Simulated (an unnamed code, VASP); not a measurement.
# InCl3 (InCl3 bilayer, AB) in two plane-wave programs

Aim: how closely do two programs agree when they are given the same cell, functional and k mesh? Of the first pair: The structure shown is the start of the unnamed-code relaxation below; VASP solves that cell, so the two are compared at the walk's first step.

Calculated with the unnamed code; plane waves, with VASP 6.6.1 beside it; PBE with D3(BJ).

## Step 1: Starting point

The cell holds 16 atoms: 12 Cl and 4 In. Its edges and angles: a = 6.051 Å, b = 6.052 Å, c = 48.219 Å, α = 90.0°, β = 90.0°, γ = 120.0°. Vacuum lies along c.

## Step 2: unnamed code: relaxation, PBE with D3(BJ)

The unnamed code runs on its default PAW (the set named soft_2) files.

The two programs are compared at the cell with which this relaxation starts, whose forces are those of its first step.

The input, input.yaml:

```yaml
crystal:
  lattice:
    - [6.0515, 0.0, 0.0]
    - [-3.02575, 5.240752731, 0.0]
    - [0.0, 0.0, 48.2189679999]
  atoms:
    - { symbol: Cl, position: [0.64, 0.0, 0.410626789] }
    - { symbol: Cl, position: [0.0, 0.64, 0.410626789] }
    - { symbol: Cl, position: [0.36, 0.36, 0.410626789] }
    - { symbol: In, position: [0.3333333333, 0.6666666667, 0.4392408813] }
    - { symbol: In, position: [0.6666666667, 0.3333333333, 0.4392408813] }
    - { symbol: Cl, position: [0.36, 0.0, 0.4678549736] }
    - { symbol: Cl, position: [0.0, 0.36, 0.4678549736] }
    - { symbol: Cl, position: [0.64, 0.64, 0.4678549736] }
    - { symbol: Cl, position: [0.3066666667, 0.3333333333, 0.5321450264] }
    - { symbol: Cl, position: [0.6666666667, 0.9733333333, 0.5321450264] }
    - { symbol: Cl, position: [0.0266666667, 0.6933333333, 0.5321450264] }
    - { symbol: In, position: [0.0, 0.0, 0.5607591187] }
    - { symbol: In, position: [0.3333333333, 0.6666666667, 0.5607591187] }
    - { symbol: Cl, position: [0.0266666667, 0.3333333333, 0.589373211] }
    - { symbol: Cl, position: [0.6666666667, 0.6933333333, 0.589373211] }
    - { symbol: Cl, position: [0.3066666667, 0.9733333333, 0.589373211] }
  periodic: [true, true, false]
kpoints:
  mp_grid: { grid: [6, 6, 1] }
hamiltonian:
  xc: pbe
  dispersion: d3bj
scf:
  occupations: { method: fermi_dirac, width: 0.05 }
  convergence: { dr2_threshold: 1.0e-09 }
relax:
  f_tol: 0.004
  max_steps: 90
  cell: {}
output:
  write_potential: true
  write_density: true
  volumetric_format: npy
```

On the command line:

```console
> dft run input.yaml --threads 4 --pin off --max-ram 12288MiB --backend cpu --events-out ev --progress --plain --runs-dir out
```

Numbers of over 12 decimals in the logs are rounded to 6 here.

Log:

```text
Warning: relax.cell: scf.convergence.dr2_threshold = 1e-9 eV is looser than the 4.61539389748e-10 eV advised for a relaxation that steers and ends on the stress (1e-10 eV for each atom of the cell: 16, times the square of relax.cell.stress_2d_tol = 0.05 N/m over 18.6 Å (the atoms' height at the walk's start and 5 Å past either face), 2.685e-2 GPa, over a crystal's default 0.05). What an SCF threshold leaves in a stress goes as its square root, and in the free energy as the threshold itself, and one threshold admits the most on a small cell: [figures from the program's tests cut] Set scf.convergence.dr2_threshold to 4.61539389748e-10 eV or tighter. [rest of the remark cut]
Engine: dft, aarch64-unknown-linux-gnu
Pseudopotentials: kind: paw
Pseudopotential: Cl, paw, valence charge 7, recommended cutoff 420 eV (normal), Cl.paw
Pseudopotential: In, paw, valence charge 13, recommended cutoff 420 eV (normal), In.paw
Functional definition: PBE
  parameter kappa = 0.804
  parameter beta = 0.066725
  exchange = pbe_x(kappa = kappa, mu = beta*pi^2/3)
  correlation = pbe_c(beta = beta)
Crystal: 16 atoms, lattice volume = 1529.236 Å³
Basis set: ecut = 420 eV, 29843 PW (Γ), exchange–correlation on 90×90×648 points (8 copies of the dense FFT grid, shifted against one another)
Bands: 84, of which v1, the nominal top of the filled ones, is band 68 counted from 1 (67 counted from 0)
Symmetry: 6 space group operations
Space group: P-3 (ITA 147), of the structure as read, at distance tolerance 1.2e-4 Å
k-points: 8 of 36
Non-local potential: Cl, projectors of the file, l = 0: 2, l = 1: 2, l = 2: 2
Non-local potential: In, projectors of the file, l = 0: 2, l = 1: 2, l = 2: 2, l = 3: 2
PAW form: soft (Blöchl's): semilocal exchange-correlation on the pseudo side does not see the compensation charge
PAW one-centre angular grid: Cl, 110 points (default); XC on 64 Gauss nodes
PAW one-centre angular grid: In, 590 points (default); XC on 64 Gauss nodes
Initial density: superposition of atomic densities (neutral atoms: chi_scale 0, normalization atom), corrected by the library's trained network
Initial wavefunctions: pseudopotential atomic-orbital guess
Functional: x = pbe(κ = 0.804, μ = 0.219515), c = pbe(β = 0.066725)
SCF iter   1: F=—  HF=-35362.511407 eV  |F-HF|=—  |Δ(HF+E_count)|=         —  Δρ=4.46e-4  dr2=4.43e-3  ethr=1.77e-3  ⟨swp⟩=12.0  Hψ=4462  notcnv=0  defer=32
preconditioner: auto → Resta (q_TF=auto, 1.823 Å⁻¹)  ε∞=1.6  [insulator: Δε(μ)=5.055 eV  Ē_g=14.625 eV  σ=0.050 eV  W_gap=1.00  n_scr=152 (ndim 8)  ℏωp=11.1 eV  f_vac=0.746  D(μ)=0.00/eV (n_scr^D=0)  ε∞_Penn≈1.6  vacuum switching on, ρ_ref=1.6e-2 e/Å³]
SCF iter   2: F=—  HF=-35362.503888 eV  |F-HF|=—  |Δ(HF+E_count)|=   7.52e-3  Δρ=2.53e-4  dr2=1.21e-3  ethr=3.26e-6  ⟨swp⟩=3.9  Hψ=2059  notcnv=0  defer=94
SCF iter   3: F=—  HF=-35362.503611 eV  |F-HF|=—  |Δ(HF+E_count)|=   2.77e-4  Δρ=1.28e-4  dr2=1.88e-4  ethr=8.89e-7  ⟨swp⟩=2.6  Hψ=1082  notcnv=0  defer=94
SCF iter   4: F=—  HF=-35362.503775 eV  |F-HF|=—  |Δ(HF+E_count)|=   1.64e-4  Δρ=4.90e-5  dr2=3.35e-5  ethr=1.39e-7  ⟨swp⟩=3.2  Hψ=1302  notcnv=0  defer=94
SCF iter   5: F=—  HF=-35362.503855 eV  |F-HF|=—  |Δ(HF+E_count)|=   8.05e-5  Δρ=1.28e-5  dr2=2.48e-6  ethr=2.46e-8  ⟨swp⟩=3.0  Hψ=1403  notcnv=0  defer=94
SCF iter   6: F=—  HF=-35362.504322 eV  |F-HF|=—  |Δ(HF+E_count)|=   4.66e-4  Δρ=3.61e-6  dr2=1.50e-7  ethr=1.82e-9  ⟨swp⟩=3.2  Hψ=1416  notcnv=0  defer=94
SCF iter   7: F=—  HF=-35362.504322 eV  |F-HF|=—  |Δ(HF+E_count)|=   5.82e-7  Δρ=6.54e-7  dr2=7.33e-9  ethr=1.10e-10  ⟨swp⟩=3.1  Hψ=1353  notcnv=0  defer=94
SCF iter   8: F=-35362.504322 eV  HF=-35362.504322 eV  |F-HF|=3.17e-9  |Δ(HF+E_count)|=   1.16e-9  Δρ=1.59e-7  dr2=4.68e-10  ethr=1.00e-12  ⟨swp⟩=11.4  Hψ=5536  notcnv=0
SCF 1 converged in 8 iterations: F = -35362.504322 eV  dr2 = 4.68e-10
  greatest PAW one-centre occupation: 0.988 electrons in one spin orbital (limit 2), on the In atom at site 11 (counted from 0), in its partial waves of l = 2
relax step   1: F+E_penalty+E_count = -35362.50432209 eV  Δ(F+E_penalty+E_count) = +0.000e0 eV  max|allowed force component| = 1.959e0 eV/Å  Δτ_max = 0.0000 Å  P = +18.344 N/m  Ω = 1529.236 Å³  fix = [c, alpha, beta]  reactions: c +0.000 N/m  (8 SCF iters, accepted)
Crystal: 16 atoms, lattice volume = 1659.105 Å³
[...]
SCF 7 converged in 6 iterations: F = -35365.793413 eV  dr2 = 2.77e-10
relax step   7: F+E_penalty+E_count = -35365.79341336 eV  Δ(F+E_penalty+E_count) = -9.321e-3 eV  max|allowed force component| = 2.250e-3 eV/Å  Δτ_max = 0.0000 Å  P = +0.002 N/m  Ω = 1744.755 Å³  fix = [c, alpha, beta]  reactions: c +0.000 N/m  stress off target by 1.70e-3 N/m on what of the cell is left free  SCF on the basis re-selected at this cell (its energy is not comparable with the rows above)  (6 SCF iters)
basis re-selected at this cell: Δ(F+E_penalty+E_count) = -9.321e-3 eV, ΔP = -0.003 N/m vs the last step (what re-selecting the basis moved, of the pressure what is left beyond the Pulay correction that the steps carried, after the strain that the cell walked since its last selection, with what the two solves' SCF thresholds leave and, on support functions, any second-order correction that the steps lacked; it is no m [...]
SCF converged after 6 iterations
Free energy (F): -35365.793413 eV
Harris-Foulkes:  -35365.793413 eV  (|F-HF|=1.00e-8)
Internal energy: -35365.793413 eV  (E = F + TS)
E sigma→0 (E₀):  -35365.793413 eV
Fermi energy:    -6.206548 eV
--- Per-component energies (eV) ---
  E_band       = -2022.494790
  E_kinetic    = 2903.244962
  E_local      = -394409.639561  (includes V_loc(G=0)·N_el)
  E_nonlocal   = 1823.026818
  E_hartree    = 195356.617885
  E_xc         = -2136.137014
  E_vxc        = -1848.721492  (∫ρ·V_xc dr)
  E_paw        = -24549.454485  (= ΣΔE_a)
  E_vpaw       = -1203.638077  (= ΣTr[D̂ρ^β])
  E_aug_tail   = 0.001191  (compensation charges beyond the density's cutoff)
  E_ewald      = 185649.276414
  E_disp       = -2.729623  (pairwise vdW)
  E_smearing   = -0.000000  (= −TS)
  E_closure    = -0.000000  (closes the sum)
  Σ components = -35365.793413   (vs F -35365.793413, Δ=0.00e0)
--- Forces (eV/Å), atoms counted from 1 ---
  atom   1  Cl     0.00101485     0.00004301     0.00121068
  atom   2  Cl    -0.00054467     0.00085738     0.00121068
  atom   3  Cl    -0.00047018    -0.00090039     0.00121068
  atom   4  In     0.00000000     0.00000000    -0.00136996
  atom   5  In    -0.00000000    -0.00000000    -0.00224999
  atom   6  Cl    -0.00054589    -0.00028930    -0.00116603
  atom   7  Cl     0.00052348    -0.00032811    -0.00116603
  atom   8  Cl     0.00002241     0.00061740    -0.00116603
  atom   9  Cl     0.00054589     0.00028930     0.00116603
  atom  10  Cl    -0.00052348     0.00032811     0.00116603
  atom  11  Cl    -0.00002241    -0.00061740     0.00116603
  atom  12  In     0.00000000     0.00000000     0.00224999
  atom  13  In    -0.00000000    -0.00000000     0.00136996
  atom  14  Cl    -0.00101485    -0.00004301    -0.00121068
  atom  15  Cl     0.00054467    -0.00085738    -0.00121068
  atom  16  Cl     0.00047018     0.00090039    -0.00121068
  max |Σ_I F_I| component: 6.99e-18 eV/Å
--- 2D stress c σ (N/m, compression-positive) ---
        0.001701      -0.000000      -0.000000
        0.000000       0.001701       0.000000
       -0.000000       0.000000       0.000000
  P = ½ c Tr σ = 0.0017 N/m
--- Band table (eV; the first three rows and the last of 8) ---
  k-point 0: bands = [... 64 lower, -8.1915, -8.1915, -8.1777, -8.1777, -4.4555, -4.1026, -3.9226, -3.7973, ... 12 higher]
  k-point 1: bands = [... 64 lower, -8.2318, -8.2110, -8.1899, -8.1752, -4.2769, -4.0152, -3.9181, -3.8312, ... 12 higher]
  k-point 2: bands = [... 64 lower, -8.2828, -8.2579, -8.2397, -8.2092, -4.0299, -3.9773, -3.8915, -3.8595, ... 12 higher]
  k-point 7: bands = [... 64 lower, -8.2227, -8.1758, -8.1758, -8.1466, -4.0715, -3.9574, -3.9574, -3.8662, ... 12 higher]
  ° read free of the cell's end (the report's vacuum.weakly_bound_levels)
  °? not known for the slab's own: over its row's bound_up_to_ev there, or no deeper under its free states than its continued_xc_part_ev in size
--- Relaxed structure (6 steps of the walk, 6 accepted, 1 SCFs on fresh bases) ---
  F+E_penalty+E_count = -35365.79341336 eV   max|allowed force component| = 2.250e-3 eV/Å   (the final SCF, on the basis selected at the relaxed cell)
  cell:  # Å, volume = 1744.7551 Å³
    - [6.463875, -8.764253766898281e-18, 0]
    - [-3.231938, 5.597880, 0]
    - [0, 0, 48.2189679999]
  atoms:
    - { symbol: Cl, position: [0.646072, -0.000238116, 0.407607] }
    - { symbol: Cl, position: [0.000238116, 0.646310, 0.407607] }
    - { symbol: Cl, position: [0.353690, 0.353928, 0.407607] }
    - { symbol: In, position: [0.333333, 0.666667, 0.437916] }
    - { symbol: In, position: [0.666667, 0.333333, 0.437830] }
    - { symbol: Cl, position: [0.352313, 0.000419841, 0.467959] }
    - { symbol: Cl, position: [-0.000419841, 0.351893, 0.467959] }
    - { symbol: Cl, position: [0.648107, 0.647687, 0.467959] }
    - { symbol: Cl, position: [0.314354, 0.332913, 0.532041] }
    - { symbol: Cl, position: [0.667087, 0.981440, 0.532041] }
    - { symbol: Cl, position: [0.018560, 0.685646, 0.532041] }
    - { symbol: In, position: [-1.7291303096989816e-17, 2.4820408016113954e-17, 0.562170] }
    - { symbol: In, position: [0.333333, 0.666667, 0.562084] }
    - { symbol: Cl, position: [0.020595, 0.333571, 0.592393] }
    - { symbol: Cl, position: [0.666429, 0.687023, 0.592393] }
    - { symbol: Cl, position: [0.312977, 0.979405, 0.592393] }
```

Elapsed: 2.4 min, on 4 threads of Arm Neoverse V1, shared host; peak memory 3.9 GiB.

[end of part 1 of 2]

[Lines on the potential files, build, host, timing and source positions are cut from VASP's logs without a mark.]

[Logs are printed without paths, hosts, clocks, repeated set-up lines and the standing remarks that a program may print on its own settings, such as how far it seeks lower states.]

[Hosts, paths, dates, database ids (printed as entryN), source tags and the programs' standing remarks are cut or masked in the printed files.]

[VASP runs that did not converge can be left out without a line of their own.]
